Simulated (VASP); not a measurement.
# K3Ba (Fm-3m) in VASP: notebook

Runs on K3Ba. Level: PBEsol. Tasks: relaxation of cell and atoms, single point.

All numbers are computed with VASP 6.6.1; they aren't measurements. Logs are shortened: lines on timing, memory, paths and dates and some standing lists are left out, and cuts for length are marked.

**1. The cell of the first run**

It takes space group Fm-3m (No. 225, cubic). Conventional cell: a = 10.420 Å, b = 10.420 Å, c = 10.420 Å, α = 90.00°, β = 90.00°, γ = 90.00°.

**2. Relaxation of cell and atoms, PBEsol**

File INCAR:

```
SYSTEM = K3Ba
PREC     = Accurate       ! precision mode
ENCUT    = 500            ! plane-wave cutoff, eV
EDIFF    = 1E-7           ! SCF threshold, eV
ISMEAR   = -1             ! smearing method
SIGMA    = 0.05           ! smearing width, eV
LREAL    = .FALSE.        ! projectors in reciprocal space
LASPH    = .TRUE.         ! aspherical terms in the spheres
NELM     = 120            ! most SCF steps
ALGO     = Normal         ! electronic algorithm
ISIF     = 3              ! what is computed and relaxed
LWAVE    = .FALSE.        ! write WAVECAR
LCHARG   = .FALSE.        ! write CHGCAR
GGA      = PS             ! functional
IBRION   = 2              ! ionic algorithm
NSW      = 80             ! ionic steps
EDIFFG   = -0.02          ! ionic threshold
GGA_COMPAT= .FALSE.      
NELMIN   = 4
```

File KPOINTS:

```
Automatic mesh
0
G
  3 3 3
  0 0 0
```

File POSCAR:

```
K3Ba
1.0
    0.0000000000      5.2100000000      5.2100000000
    5.2100000000      0.0000000000      5.2100000000
    5.2100000000      5.2100000000      0.0000000000
Ba K
1 3
Direct
    0.0000000000      0.0000000000      0.0000000000
    0.5000000000      0.5000000000      0.5000000000
    0.2500000000      0.2500000000      0.2500000000
    0.7500000000      0.7500000000      0.7500000000
```

Potentials or basis: VASP PAW PBE potentials, release 64 (Ba_sv, K_sv).

Run with:

```
$ cat potpaw_PBE.64/Ba_sv/POTCAR potpaw_PBE.64/K_sv/POTCAR > POTCAR
$ mpirun -np 1 vasp_std > vasp.out
```

OUTCAR:

```text
SYSTEM = K3Ba
   PREC = Accurate
   ENCUT = 500
   EDIFF = 1E-7
   ISMEAR = -1
   LREAL = .FALSE.
   LASPH = .TRUE.
   NELM = 120
   ISIF = 3
   GGA = PS
   IBRION = 2
   NSW = 80
   EDIFFG = -0.02
   NELMIN = 4

 ion  position               nearest neighbor table
   1  0.000  0.000  0.000-
   2  0.500  0.500  0.500-
   3  0.250  0.250  0.250-
   4  0.750  0.750  0.750-

  LATTYP: Found a face centered cubic cell.
 ALAT       =    10.4200000000

  Lattice vectors:

 A1 = (   0.0000000000,   5.2100000000,   5.2100000000)
 A2 = (   5.2100000000,   0.0000000000,   5.2100000000)
 A3 = (   5.2100000000,   5.2100000000,   0.0000000000)

Analysis of symmetry for initial positions (statically):
=====================================================================
 Subroutine PRICEL returns:
 Original cell was already a primitive cell.

 Routine SETGRP: Setting up the symmetry group for a
 face centered cubic supercell.

 Subroutine GETGRP returns: Found 48 space group operations
 (whereof 48 operations were pure point group operations)
 out of a pool of 48 trial point group operations.

The static configuration has the point symmetry O_h .

Analysis of symmetry for dynamics (positions and initial velocities):
=====================================================================
 Subroutine PRICEL returns:
 Original cell was already a primitive cell.

 Routine SETGRP: Setting up the symmetry group for a
 face centered cubic supercell.

 Subroutine GETGRP returns: Found 48 space group operations
 (whereof 48 operations were pure point group operations)
 out of a pool of 48 trial point group operations.

The dynamic configuration has the point symmetry O_h .

 Subroutine INISYM returns: Found 48 space group operations
 (whereof 48 operations are pure point group operations),
 and found     1 'primitive' translations

----------------------------------------------------------------------------------------

                                     Primitive cell

  volume of cell :     282.8415

  direct lattice vectors                    reciprocal lattice vectors
     0.000000000  5.210000000  5.210000000    -0.095969290  0.095969290  0.095969290
     5.210000000  0.000000000  5.210000000     0.095969290 -0.095969290  0.095969290
     5.210000000  5.210000000  0.000000000     0.095969290  0.095969290 -0.095969290

  length of vectors
     7.368052660  7.368052660  7.368052660     0.166223686  0.166223686  0.166223686

  position of ions in fractional coordinates (direct lattice)
     0.000000000  0.000000000  0.000000000
     0.500000000  0.500000000  0.500000000
     0.250000000  0.250000000  0.250000000
     0.750000000  0.750000000  0.750000000

  ion indices of the primitive-cell ions
   primitive index   ion index
                 1           1
                 2           2
                 3           3
                 4           4

----------------------------------------------------------------------------------------

 KPOINTS: Automatic mesh

Automatic generation of k-mesh.
 Grid dimensions read from file:
 generate k-points for:    3    3    3

 Generating k-lattice:

  Cartesian coordinates                     Fractional coordinates (reciprocal lattice)
    -0.031989763  0.031989763  0.031989763     0.333333333  0.000000000  0.000000000
     0.031989763 -0.031989763  0.031989763     0.000000000  0.333333333  0.000000000
     0.031989763  0.031989763 -0.031989763     0.000000000  0.000000000  0.333333333

  Length of vectors
     0.055407895  0.055407895  0.055407895

  Shift w.r.t. Gamma in fractional coordinates (k-lattice)
     0.000000000  0.000000000  0.000000000

 Subroutine IBZKPT returns following result:
 ===========================================

 Found      4 irreducible k-points:

 Following reciprocal coordinates:
            Coordinates               Weight
  0.000000  0.000000  0.000000      1.000000
  0.333333  0.000000  0.000000      8.000000
  0.333333  0.333333  0.000000      6.000000
 -0.333333  0.333333  0.000000     12.000000
   k-points           NKPTS =      4   k-points in BZ     NKDIM =      4   number of bands    NBANDS=     22
   number of dos      NEDOS =    301   number of ions     NIONS =      4
   total plane-waves  NPLWV = 157464
   dimension x,y,z NGX =    54 NGY =   54 NGZ =   54
   dimension x,y,z NGXF=   108 NGYF=  108 NGZF=  108
   ions per type =               1   3
   NGX,Y,Z   is equivalent  to a cutoff of  12.18, 12.18, 12.18 a.u.
   NGXF,Y,Z  is equivalent  to a cutoff of  24.37, 24.37, 24.37 a.u.
 SYSTEM =  K3Ba
   PREC   = accura    normal or accurate (medium, high low for compatibility)
   ISTART =      0    job   : 0-new  1-cont  2-samecut
   ICHARG =      2    charge: 1-file 2-atom 10-const
   ISPIN  =      1    spin polarized calculation?
   LNONCOLLINEAR =      F non collinear calculations
   LSORBIT =      F    spin-orbit coupling
   LASPH  =      T    aspherical Exc in radial PAW
   ENCUT  =  500.0 eV  36.75 Ry    6.06 a.u.  13.43 13.43 13.43*2*pi/ulx,y,z
   NELM   =    120;   NELMIN=  4; NELMDL= -5     # of ELM steps
   EDIFF  = 0.1E-06   stopping-criterion for ELM
   LREAL  =      F    real-space projection
   EDIFFG = -.2E-01   stopping-criterion for IOM
   NSW    =     80    number of steps for IOM
   IBRION =      2    ionic relax: 0-MD 1-quasi-New 2-CG
   NFREE  =      1    steps in history (QN), initial steepest desc. (CG)
   ISIF   =      3    stress and relaxation
   ISYM   =      2    0-nonsym 1-usesym 2-fastsym
   POTIM  = 0.5000    time-step for ionic-motion
   TEBEG  =    0.0;   TEEND  =   0.0 temperature during run
   PSTRESS=    0.0 pullay stress
   NELECT =      37.0000    total number of electrons
   NUPDOWN=      -1.0000    fix difference up-down
   EMIN   =  10.00;   EMAX   =-10.00  energy-range for DOS
   EFERMI =   0.00;   METHOD = LEGACY
   ISMEAR =    -1;   SIGMA  =   0.05  broadening in eV -4-tet -1-fermi 0-gaus
   EFERMI_NEDOS =   21; number of points for ismear=-14 and -15
   IALGO  =     38    algorithm
   IMIX   =      4    mixing-type and parameters
     AMIX     =   0.40;   BMIX     =  1.00
     AMIX_MAG =   1.60;   BMIX_MAG =  1.00
  volume/ion in A,a.u.               =      70.71       477.18
  Fermi-wavevector in a.u.,A,eV,Ry     =   0.831051  1.570459  9.396806  0.690646
  Thomas-Fermi vector in A             =   1.943872
   LORBIT       =      0    0 simple, 1 ext, 2 COOP (PROOUT), +10 PAW based schemes
   GGA     = PS    functional components
   LHFCALC =     F    Hartree Fock is set to
   AEXX    =    0.0000 exact exchange contribution
   IVDW    =     0    specifies the selected vdW correction
   LEPSILON=     F    determine dielectric tensor
   LRPA    =     F    only Hartree local field effects (RPA)
 conjugate gradient relaxation of ions
 non-spin polarized calculation
  energy-cutoff  :      500.00
  volume of cell :      282.84
 maximum number of plane-waves:      7239
 NGX is ok and might be reduce to    54
   NGX = 27   NGY = 27   NGZ = 27

--------------------------------------- Ionic step        1  -------------------------------------------

 number of electron      36.9999996 magnetization

 Free energy of the ion-electron system (eV)
  ---------------------------------------------------
  ext. energy  EPLUGINS =         0.00000000
  ---------------------------------------------------
  free energy    TOTEN  =        -5.10750781 eV

  energy without entropy =       -5.07639955  energy(sigma->0) =       -5.09195368

------------------------ aborting loop because EDIFF is reached ----------------------------------------

  FORCE on cell =-STRESS in cart. coord.  units (eV):
  Direction    XX          YY          ZZ          XY          YZ          ZX
  --------------------------------------------------------------------------------------
  -------------------------------------------------------------------------------------
  Total       -0.3464748     -0.3464748     -0.3464748      0.0000000      0.0000000     -0.0000000
  in kB       -1.9626327     -1.9626327     -1.9626327      0.0000000      0.0000000     -0.0000000
  external PRESSURE =      -1.9626327 kB  Pullay stress =       0.0000000 kB

 VOLUME and BASIS-vectors are now :
 -----------------------------------------------------------------------------
  energy-cutoff  :      500.00
  volume of cell :      282.84
      direct lattice vectors                 reciprocal lattice vectors
     0.000000000  5.210000000  5.210000000    -0.095969290  0.095969290  0.095969290
     5.210000000  0.000000000  5.210000000     0.095969290 -0.095969290  0.095969290
     5.210000000  5.210000000  0.000000000     0.095969290  0.095969290 -0.095969290
[... 39 lines left out ...]
 POSITION                                       TOTAL-FORCE (eV/Angst)
 -----------------------------------------------------------------------------------
      5.18823     10.37646      5.18823        -0.000000      0.000000     -0.000000
      5.18823      5.18823      5.18823        -0.000000      0.000000     -0.000000
      2.59411      2.59411      2.59411         0.000000      0.000000      0.000000
      7.78234      7.78234      7.78234        -0.000000     -0.000000     -0.000000
 -----------------------------------------------------------------------------------
    total drift:                                0.000000      0.000000      0.000000

  FREE ENERGIE OF THE ION-ELECTRON SYSTEM (eV)
  ---------------------------------------------------
  free  energy   TOTEN  =        -5.1112177248 eV

  energy  without entropy=       -5.0804062138  energy(sigma->0) =       -5.09581197

--------------------------------------- Ionic step        3  -------------------------------------------

 number of electron      37.0000003 magnetization

 Free energy of the ion-electron system (eV)
  ---------------------------------------------------
  ext. energy  EPLUGINS =         0.00000000
  ---------------------------------------------------
  free energy    TOTEN  =        -5.11475970 eV

  energy without entropy =       -5.08461614  energy(sigma->0) =       -5.09968792

 E-fermi :   0.3141     XC(G=0):  -6.2853

 val. band max:        0.2909795675   @ k =   0.3333   0.3333   0.0000
 cond. band min:       0.5297352628   @ k =  -0.3333   0.3333   0.0000
 fundamental gap:      0.2387556953
 Fermi energy:         0.3141371650

 k-point     1 :       0.0000    0.0000    0.0000
  band No.  band energies     occupation
      1     -31.2790      2.00000
      2     -31.2531      2.00000
      3     -31.2526      2.00000
      4     -29.5769      2.00000
      5     -14.8446      2.00000
      6     -14.8446      2.00000
[... 14 lines left out ...]
     21       0.9126      0.00001
     22       0.9126      0.00001
[... 95 lines left out ...]
 POSITION                                       TOTAL-FORCE (eV/Angst)
 -----------------------------------------------------------------------------------
      0.00000      0.00000      0.00000         0.000000      0.000000      0.000000
      5.13609      5.13609      5.13609         0.000000      0.000000      0.000000
      2.56804      2.56804      2.56804        -0.000000     -0.000000     -0.000000
      7.70413      7.70413      7.70413         0.000000      0.000000      0.000000
 -----------------------------------------------------------------------------------
    total drift:                                0.000000      0.000000      0.000000

  FREE ENERGIE OF THE ION-ELECTRON SYSTEM (eV)
  ---------------------------------------------------
  free  energy   TOTEN  =        -5.1147597010 eV

  energy  without entropy=       -5.0846161410  energy(sigma->0) =       -5.09968792

 reached required accuracy - stopping structural energy minimisation
```

It took 3.2 min on 1 thread of Intel Xeon 8259CL, shared host; peak memory 0.42 GiB.

Results:

```yaml
Free_energy: -5.1148 eV
Relaxed_volume: 67.74 Å³/atom
Relaxed_cell: a = 7.264 Å, b = 7.264 Å, c = 7.264 Å, α = 60.00°, β = 60.00°, γ = 60.00°
Space_group_after_relaxing_to_0.1_Å: Fm-3m (No. 225)
Energy_gained_by_relaxing: 1.8 meV/atom
Ionic_steps: 3
Pressure_after_relaxing: 0.0 GPa
Band_gap_on_the_k_mesh: zero (an odd number of electrons rules out a gap without spin polarisation)
```

Step by step:
| step | energy change (eV) | largest force (eV/Å) | pressure (GPa) | volume (Å³) |
| --- | --- | --- | --- | --- |
| 1 | 0.0000 | 0.0000 | -0.20 | 282.84 |
| 2 | -0.0037 | 0.0000 | -0.14 | 279.31 |
| 3 | -0.0073 | 0.0000 | 0.01 | 270.97 |

Final structure:
```
Ba K
1.0
     0.00000    5.13609    5.13609
     5.13609    0.00000    5.13609
     5.13609    5.13609    0.00000
Ba K
1 3
Cartesian
  0.0000 0.0000 0.0000
  5.1361 5.1361 5.1361
  2.5680 2.5680 2.5680
  7.7041 7.7041 7.7041
```

Caveat: the PAW data sets were made with another functional, which shifts forces and pressure a little; spin-orbit coupling is left out, which moves the levels of the heavy elements.

[end of part 1 of 2]

The gap in the log of VASP goes by the Fermi energy; the results here count the filled bands.